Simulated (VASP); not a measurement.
# Hf2Au in VASP: a series of runs

Runs on Hf2Au. Level: PBE. Tasks: single point.

All numbers are computed with VASP 6.6.1; they aren't measurements. Logs are shortened: lines on timing, memory, paths and dates and some standing lists are left out, and cuts for length are marked.

## (1) The structure

The cell holds a slab with vacuum, 12 atoms: a = 6.275 Å, b = 3.243 Å, c = 23.820 Å, α = 90.00°, β = 90.00°, γ = 75.22°.

The cell was built by a generator and needn't be a form met in nature.

## (2) Single point, PBE

Contents of INCAR:

```
  PREC = Accurate
  ENCUT = 520
  EDIFF = 1E-6
  ISMEAR = -1
  SIGMA = 0.1
  LREAL = F
  LASPH = T
  NELM = 100
  ALGO = Fast
  ISIF = 2
  LWAVE = F
  LCHARG = F
  GGA = PE
  NBANDS = 74
```

Contents of KPOINTS:

```
Automatic mesh
0
Gamma
  3 5 1
```

Contents of POSCAR:

```
Hf2Au
1.0
   -6.2751160000      0.0000000000      0.0000000000
   -0.8273180000      3.1354320000      0.0000000000
    0.0000000000      0.0000000000    -23.8195280000
Hf Au
8 4
Direct
    0.6917572401      0.6567838180      0.9824743798
    0.8456668704      0.5568865789      0.8490601073
    0.0014760706      0.4504138505      0.7256425484
    0.1482442199      0.3633818243      0.5872059262
    0.4327301539      0.2946292568      0.8904385511
    0.5895206658      0.1859109048      0.7555208063
    0.7409861732      0.1442949488      0.6226542776
    0.8956190222      0.0303266025      0.4947457397
    0.0878761359      0.9561390583      0.9371919964
    0.2323796892      0.8725320785      0.8049947085
    0.3412273752      0.8341322663      0.6727176542
    0.5169849837      0.7366142847      0.5466903039
```

Potentials or basis: VASP PAW PBE potentials, release 64 (Hf_pv, Au).

Command:

```bash
cat potpaw_PBE.64/Hf_pv/POTCAR potpaw_PBE.64/Au/POTCAR > POTCAR
mpirun -np 1 vasp_std > vasp.out
```

OUTCAR:

```text
PREC = Accurate
   ENCUT = 520
   EDIFF = 1E-6
   ISMEAR = -1
   LREAL = F
   LASPH = T
   NELM = 100
   ISIF = 2
   GGA = PE

 ion  position               nearest neighbor table
   1  0.692  0.657  0.982-   9 3.08   9 3.10   5 3.13   5 3.16   2 3.31
   2  0.846  0.557  0.849-   9 3.00  10 3.03  10 3.05   9 3.07   5 3.09   3 3.09   6 3.16   6 3.17
                             5 3.20   1 3.31   5 3.70
   3  0.001  0.450  0.726-  10 2.79  11 2.82  10 2.93  11 3.01   6 3.01   2 3.09   6 3.12   7 3.24
                             4 3.42   7 3.45   6 3.64
   4  0.148  0.363  0.587-  11 2.74  12 2.83   7 2.95  11 2.98  12 3.03   8 3.07   8 3.21   7 3.22
                             3 3.42   7 3.70
   5  0.433  0.295  0.890-  10 2.83   9 2.86   9 2.89  10 2.91   2 3.09   1 3.13   1 3.16   2 3.20
                             6 3.35   2 3.70
   6  0.590  0.186  0.756-  11 2.92  10 2.93  10 2.97   3 3.01  11 3.01   3 3.12   2 3.16   2 3.17
                             7 3.30   5 3.35   3 3.64
   7  0.741  0.144  0.623-  12 2.75  12 2.82   4 2.95  11 3.14  11 3.16   8 3.19   4 3.22   3 3.24
                             6 3.30   3 3.45   4 3.70
   8  0.896  0.030  0.495-  12 3.04   4 3.07  12 3.11   7 3.19   4 3.21
   9  0.088  0.956  0.937-   5 2.86   5 2.89   2 3.00   2 3.07   1 3.08   1 3.10  10 3.27
  10  0.232  0.873  0.805-   3 2.79   5 2.83   5 2.91   3 2.93   6 2.93   6 2.97   2 3.03   2 3.05
                            11 3.22   9 3.27
  11  0.341  0.834  0.673-   4 2.74   3 2.82   6 2.92   4 2.98   3 3.01   6 3.01   7 3.14   7 3.16
                            12 3.19  10 3.22
  12  0.517  0.737  0.547-   7 2.75   7 2.82   4 2.83   4 3.03   8 3.04   8 3.11  11 3.19

  LATTYP: Found a simple monoclinic cell.
 ALAT       =     3.2427440386
 B/A-ratio  =     7.3454850943
 C/A-ratio  =     1.9351252906
 COS(beta)  =    -0.2551289865

  Lattice vectors:

 A1 = (  -0.8273180000,   3.1354320000,   0.0000000000)
 A2 = (   0.0000000000,   0.0000000000,  23.8195280000)
 A3 = (   6.2751160000,   0.0000000000,   0.0000000000)

Analysis of symmetry for initial positions (statically):
=====================================================================
 Subroutine PRICEL returns:
 Original cell was already a primitive cell.

 Routine SETGRP: Setting up the symmetry group for a
 simple monoclinic supercell.

 Subroutine GETGRP returns: Found  1 space group operations
 (whereof  1 operations were pure point group operations)
 out of a pool of  4 trial point group operations.

The static configuration has the point symmetry C_1 .

Analysis of symmetry for dynamics (positions and initial velocities):
=====================================================================
 Subroutine PRICEL returns:
 Original cell was already a primitive cell.

 Routine SETGRP: Setting up the symmetry group for a
 simple monoclinic supercell.

 Subroutine GETGRP returns: Found  1 space group operations
 (whereof  1 operations were pure point group operations)
 out of a pool of  4 trial point group operations.

The dynamic configuration has the point symmetry C_1 .

 Subroutine INISYM returns: Found  1 space group operations
 (whereof  1 operations are pure point group operations),
 and found     1 'primitive' translations

----------------------------------------------------------------------------------------

                                     Primitive cell

  volume of cell :     468.6540

  direct lattice vectors                    reciprocal lattice vectors
    -6.275116000  0.000000000  0.000000000    -0.159359604 -0.042048773  0.000000000
    -0.827318000  3.135432000  0.000000000     0.000000000  0.318935317  0.000000000
     0.000000000  0.000000000-23.819528000     0.000000000  0.000000000 -0.041982360

  length of vectors
     6.275116000  3.242744039 23.819528000     0.164813782  0.318935317  0.041982360

  position of ions in fractional coordinates (direct lattice)
     0.691757240  0.656783818  0.982474380
     0.845666870  0.556886579  0.849060107
     0.001476071  0.450413850  0.725642548
     0.148244220  0.363381824  0.587205926
     0.432730154  0.294629257  0.890438551
     0.589520666  0.185910905  0.755520806
     0.740986173  0.144294949  0.622654278
[... 28 lines left out ...]

 Generating k-lattice:

  Cartesian coordinates                     Fractional coordinates (reciprocal lattice)
    -0.053119868 -0.014016258  0.000000000     0.333333333  0.000000000  0.000000000
     0.000000000  0.063787063  0.000000000     0.000000000  0.200000000  0.000000000
     0.000000000  0.000000000 -0.041982360     0.000000000  0.000000000  1.000000000

  Length of vectors
     0.054937927  0.063787063  0.041982360

  Shift w.r.t. Gamma in fractional coordinates (k-lattice)
     0.000000000  0.000000000  0.000000000

 Subroutine IBZKPT returns following result:
 ===========================================

 Found      8 irreducible k-points:

 Following reciprocal coordinates:
            Coordinates               Weight
  0.000000  0.000000  0.000000      1.000000
  0.333333  0.000000  0.000000      2.000000
  0.000000  0.200000  0.000000      2.000000
  0.333333  0.200000  0.000000      2.000000
 -0.333333  0.200000  0.000000      2.000000
  0.000000  0.400000  0.000000      2.000000
  0.333333  0.400000  0.000000      2.000000
 -0.333333  0.400000  0.000000      2.000000
   k-points           NKPTS =      8   k-points in BZ     NKDIM =      8   number of bands    NBANDS=     74
   number of dos      NEDOS =    301   number of ions     NIONS =     12
   total plane-waves  NPLWV = 207360
   dimension x,y,z NGX =    48 NGY =   24 NGZ =  180
   dimension x,y,z NGXF=    96 NGYF=   48 NGZF=  360
   ions per type =               8   4
   NGX,Y,Z   is equivalent  to a cutoff of  12.72, 12.30, 12.56 a.u.
   NGXF,Y,Z  is equivalent  to a cutoff of  25.43, 24.61, 25.13 a.u.
 SYSTEM =  unknown system
   PREC   = accura    normal or accurate (medium, high low for compatibility)
   ISTART =      0    job   : 0-new  1-cont  2-samecut
   ICHARG =      2    charge: 1-file 2-atom 10-const
   ISPIN  =      1    spin polarized calculation?
   LNONCOLLINEAR =      F non collinear calculations
   LSORBIT =      F    spin-orbit coupling
   LASPH  =      T    aspherical Exc in radial PAW
   ENCUT  =  520.0 eV  38.22 Ry    6.18 a.u.  11.67  6.03 44.29*2*pi/ulx,y,z
   NELM   =    100;   NELMIN=  2; NELMDL= -5     # of ELM steps
   EDIFF  = 0.1E-05   stopping-criterion for ELM
   LREAL  =      F    real-space projection
   EDIFFG = 0.1E-04   stopping-criterion for IOM
   NSW    =      0    number of steps for IOM
   IBRION =     -1    ionic relax: 0-MD 1-quasi-New 2-CG
   NFREE  =      0    steps in history (QN), initial steepest desc. (CG)
   ISIF   =      2    stress and relaxation
   ISYM   =      2    0-nonsym 1-usesym 2-fastsym
   POTIM  = 0.5000    time-step for ionic-motion
   TEBEG  =    0.0;   TEEND  =   0.0 temperature during run
   PSTRESS=    0.0 pullay stress
   NELECT =     124.0000    total number of electrons
   NUPDOWN=      -1.0000    fix difference up-down
   EMIN   =  10.00;   EMAX   =-10.00  energy-range for DOS
   EFERMI =   0.00;   METHOD = LEGACY
   ISMEAR =    -1;   SIGMA  =   0.10  broadening in eV -4-tet -1-fermi 0-gaus
   EFERMI_NEDOS =   21; number of points for ismear=-14 and -15
   IALGO  =     68    algorithm
   IMIX   =      4    mixing-type and parameters
     AMIX     =   0.40;   BMIX     =  1.00
     AMIX_MAG =   1.60;   BMIX_MAG =  1.00
  volume/ion in A,a.u.               =      39.05       263.55
  Fermi-wavevector in a.u.,A,eV,Ry     =   1.050988  1.986080 15.028680  1.104577
  Thomas-Fermi vector in A             =   2.186014
   LORBIT       =      0    0 simple, 1 ext, 2 COOP (PROOUT), +10 PAW based schemes
   GGA     = PE    functional components
   LHFCALC =     F    Hartree Fock is set to
   AEXX    =    0.0000 exact exchange contribution
   IVDW    =     0    specifies the selected vdW correction
   LEPSILON=     F    determine dielectric tensor
   LRPA    =     F    only Hartree local field effects (RPA)
 non-spin polarized calculation
 RMM-DIIS sequential band-by-band and
  energy-cutoff  :      520.00
  volume of cell :      468.65
 maximum number of plane-waves:     12672
 NGX is ok and might be reduce to    48
   NGX = 23   NGY = 13   NGZ = 89

 number of electron     124.0000002 magnetization

 Free energy of the ion-electron system (eV)
  ---------------------------------------------------
  ext. energy  EPLUGINS =         0.00000000
  ---------------------------------------------------
  free energy    TOTEN  =       -91.78460113 eV

  energy without entropy =      -91.43922078  energy(sigma->0) =      -91.61191096

 E-fermi :   1.8375     XC(G=0):  -7.1206

 val. band max:        1.8311838944   @ k =  -0.3333   0.2000   0.0000
 cond. band min:       1.8490359030   @ k =   0.3333   0.2000   0.0000
 fundamental gap:      0.0178520086
 Fermi energy:         1.8374728302

 k-point     1 :       0.0000    0.0000    0.0000
  band No.  band energies     occupation
      1     -29.8677      2.00000
      2     -29.8455      2.00000
      3     -29.7372      2.00000
      4     -29.7278      2.00000
      5     -29.3443      2.00000
      6     -29.3337      2.00000
[... 605 lines left out ...]
     73       3.6679      0.00000
     74       3.8401      0.00000

------------------------ aborting loop because EDIFF is reached ----------------------------------------

  FORCE on cell =-STRESS in cart. coord.  units (eV):
  Direction    XX          YY          ZZ          XY          YZ          ZX
  --------------------------------------------------------------------------------------
  -------------------------------------------------------------------------------------
  Total       -5.5542287     -5.7348983     -5.1232953     -1.1446689      0.0359389     -0.8020533
  in kB      -18.9881234    -19.6057745    -17.5149006     -3.9132550      0.1228636     -2.7419625
  external PRESSURE =     -18.7029328 kB  Pullay stress =       0.0000000 kB

 VOLUME and BASIS-vectors are now :
 -----------------------------------------------------------------------------
  energy-cutoff  :      520.00
  volume of cell :      468.65
      direct lattice vectors                 reciprocal lattice vectors
    -6.275116000  0.000000000  0.000000000    -0.159359604 -0.042048773  0.000000000
    -0.827318000  3.135432000  0.000000000     0.000000000  0.318935317  0.000000000
     0.000000000  0.000000000-23.819528000     0.000000000  0.000000000 -0.041982360

 POSITION                                       TOTAL-FORCE (eV/Angst)
 -----------------------------------------------------------------------------------
     -4.88423      2.05930    -23.40208        -0.063526      0.037630      1.561267
     -5.76738      1.74608    -20.22421         0.453591      0.360853     -0.548835
     -0.38190      1.41224    -17.28446         0.457117      0.931986      1.582034
     -1.23088      1.13936    -13.98697         0.175206      1.286568      1.169034
     -2.95918      0.92379    -21.20983        -0.849319     -0.596834     -0.965608
     -3.85312      0.58291    -17.99615        -0.258661     -0.200491     -0.580411
     -4.76915      0.45243    -14.83133        -0.112380     -0.914009     -1.295656
     -5.64520      0.09509    -11.78461         0.075329     -0.210637     -1.350549
     -1.34246      2.99791    -22.32347         0.671218      0.200585     -0.253386
     -2.18007      2.73576    -19.17459        -0.146999     -0.189463     -0.113473
     -2.83133      2.61536    -16.02382        -0.242379     -0.554379     -0.188432
     -3.85355      2.30960    -13.02191        -0.159197     -0.151809      0.984014
 -----------------------------------------------------------------------------------
    total drift:                               -0.000215      0.000091     -0.000654

  FREE ENERGIE OF THE ION-ELECTRON SYSTEM (eV)
  ---------------------------------------------------
  free  energy   TOTEN  =       -91.7846011308 eV

  energy  without entropy=      -91.4392207813  energy(sigma->0) =      -91.61191096
```

Run time: 8.8 min. Hardware: 1 thread of Intel Xeon 6975P-C (Granite Rapids), shared host; peak memory 0.58 GiB.

Results:

* Free energy: -91.7846 eV
* Largest force: 1.892 eV/Å
* Band gap on the k mesh: none (metal or under the smearing width)

Forces in eV/Å, atoms in the order of the input:
```
Hf  -0.064  0.038  1.561
Hf   0.454  0.361 -0.549
Hf   0.457  0.932  1.582
Hf   0.175  1.287  1.169
Hf  -0.849 -0.597 -0.966
Hf  -0.259 -0.200 -0.580
Hf  -0.112 -0.914 -1.296
Hf   0.075 -0.211 -1.351
Au   0.671  0.201 -0.253
Au  -0.147 -0.189 -0.113
Au  -0.242 -0.554 -0.188
Au  -0.159 -0.152  0.984
```

Caveat: the k mesh is coarse (spacing up to 0.40 Å⁻¹), so the values aren't converged. Spin-orbit coupling is left out, which matters for the levels of Au, Hf.

## (3) Single point, PBE

Contents of INCAR:

```
SYSTEM = Hf2Au
PREC = Accurate ; ENCUT = 520
EDIFF = 1E-7 ; ISMEAR = -1
SIGMA = 0.1 ; LREAL = .FALSE.
LASPH = .TRUE. ; NELM = 100
ALGO = Fast ; ISIF = 2
LWAVE = .FALSE. ; LCHARG = .FALSE.
GGA = PE ; NBANDS = 74
```

Contents of KPOINTS:

```
regular mesh
0
G
  3 5 1
  0 0 0
```

Contents of POSCAR:

```
Hf2Au
1.0
   -6.2751160000      0.0000000000      0.0000000000
   -0.8273180000      3.1354320000      0.0000000000
    0.0000000000      0.0000000000    -23.8195280000
Hf Au
8 4
Direct
    0.6920024565      0.6573933034      0.9821525431
    0.8453590020      0.5569650370      0.8492781217
    0.0012180461      0.4579238204      0.7249796050
    0.1465977864      0.3636363346      0.5875556812
    0.4319623883      0.2889359425      0.8903296488
    0.5917747442      0.1810764832      0.7554449442
    0.7398296311      0.1516795772      0.6223933992
    0.8974933096      0.0294897162      0.4946653015
    0.0865483754      0.9543523827      0.9379938595
    0.2341330290      0.8645382837      0.8047643933
    0.3429605316      0.8364388065      0.6732936522
    0.5146114123      0.7400355039      0.5463973090
```

Potentials or basis: VASP PAW PBE potentials, release 64 (Hf_pv, Au).

Command:

```bash
cat potpaw_PBE.64/Hf_pv/POTCAR potpaw_PBE.64/Au/POTCAR > POTCAR
mpirun -np 1 vasp_std > vasp.out
```

It took 11 min on 1 thread of Intel Xeon 6975P-C (Granite Rapids), shared host; peak memory 0.59 GiB.

The run converged. Its results:

| Property | Result |
| --- | --- |
| Free energy | -91.8219 eV |
| Largest force | 1.773 eV/Å |
| Band gap on the k mesh | none (metal or under the smearing width) |

Forces in eV/Å, atoms in the order of the input:
```
Hf  -0.029 -0.002  1.523
Hf   0.413  0.271 -0.488
Hf   0.452  0.773  1.453
Hf   0.065  1.323  1.179
Hf  -0.849 -0.494 -0.982
Hf  -0.229 -0.083 -0.619
Hf  -0.024 -0.974 -1.272
Hf   0.096 -0.212 -1.377
Au   0.617  0.179 -0.189
Au  -0.094 -0.090 -0.059
Au  -0.241 -0.552 -0.143
Au  -0.178 -0.139  0.975
```

Levels at points of the mesh, in eV from the Fermi level:
| k point | band 58 | band 59 | band 60 | band 61 | band 62 | band 63 | band 64 | band 65 | band 66 | band 67 |
| --- | --- | --- | --- | --- | --- | --- | --- | --- | --- | --- |
| (0.00, 0.00, 0.00) | -1.00 | -0.70 | -0.47 | -0.05 | 0.04 | 0.36 | 0.61 | 0.69 | 0.83 | 0.92 |

Caveat: the k mesh is coarse (spacing up to 0.40 Å⁻¹), so the values aren't converged. Spin-orbit coupling is left out, which matters for the levels of Au, Hf.

## (4) Single point, PBE

Contents of INCAR:

```
SYSTEM = Hf2Au
PREC = Accurate
ENCUT = 520
EDIFF = 1E-6
ISMEAR = -1
SIGMA = 0.1
LREAL = .FALSE.
LASPH = .TRUE.
NELM = 100
ALGO = Fast
ISIF = 2
LWAVE = .FALSE.
LCHARG = .TRUE.
GGA = PE
LELF = .TRUE.
LVHAR = .TRUE.
NBANDS = 74
```

KPOINTS is that of step 3.

Contents of POSCAR:

```
Hf2Au
1.0
   -6.2751160000      0.0000000000      0.0000000000
   -0.8273180000      3.1354320000      0.0000000000
    0.0000000000      0.0000000000    -23.8195280000
Hf Au
8 4
Direct
    0.6922204611      0.6579166762      0.9817460279
    0.8449293124      0.5572205042      0.8495082270
    0.0007660094      0.4648976600      0.7242805147
    0.1450407415      0.3647612195      0.5877494718
    0.4316408316      0.2837140145      0.8903242751
    0.5937958522      0.1768729158      0.7554345745
    0.7389397644      0.1573461010      0.6222871419
    0.8990898594      0.0286260394      0.4947132034
    0.0852070081      0.9529312069      0.9386990792
    0.2356720850      0.8576295069      0.8045721141
    0.3445709938      0.8380647388      0.6737991198
    0.5126350654      0.7428842341      0.5460638431
```

Command:

```bash
cat potpaw_PBE.64/Hf_pv/POTCAR potpaw_PBE.64/Au/POTCAR > POTCAR
mpirun -np 1 vasp_std > vasp.out
```

Run time: 10 min. Hardware: 1 thread of Intel Xeon 6975P-C (Granite Rapids), shared host; peak memory 0.59 GiB.

The run converged. Its results:

| Quantity | Value |
| --- | --- |
| Free energy | -91.8756 eV |
| Largest force | 1.765 eV/Å |
| Band gap on the k mesh | none (metal or under the smearing width) |

Forces on the atoms (eV/Å):
```
Hf   0.001 -0.039  1.467
Hf   0.361  0.189 -0.422
Hf   0.436  0.627  1.328
Hf  -0.035  1.327  1.163
Hf  -0.824 -0.398 -0.973
Hf  -0.192  0.029 -0.652
Hf   0.057 -1.007 -1.229
Hf   0.114 -0.210 -1.383
Au   0.562  0.159 -0.132
Au  -0.050 -0.008 -0.021
Au  -0.236 -0.539 -0.093
Au  -0.194 -0.130  0.946
```

Levels at points of the mesh, in eV from the Fermi level:
| k point | band 58 | band 59 | band 60 | band 61 | band 62 | band 63 | band 64 | band 65 | band 66 | band 67 |
| --- | --- | --- | --- | --- | --- | --- | --- | --- | --- | --- |
| (0.00, 0.00, 0.00) | -1.01 | -0.71 | -0.48 | -0.04 | 0.04 | 0.36 | 0.61 | 0.69 | 0.84 | 0.92 |

Caveat: the k mesh is coarse (spacing up to 0.40 Å⁻¹), so the values aren't converged.
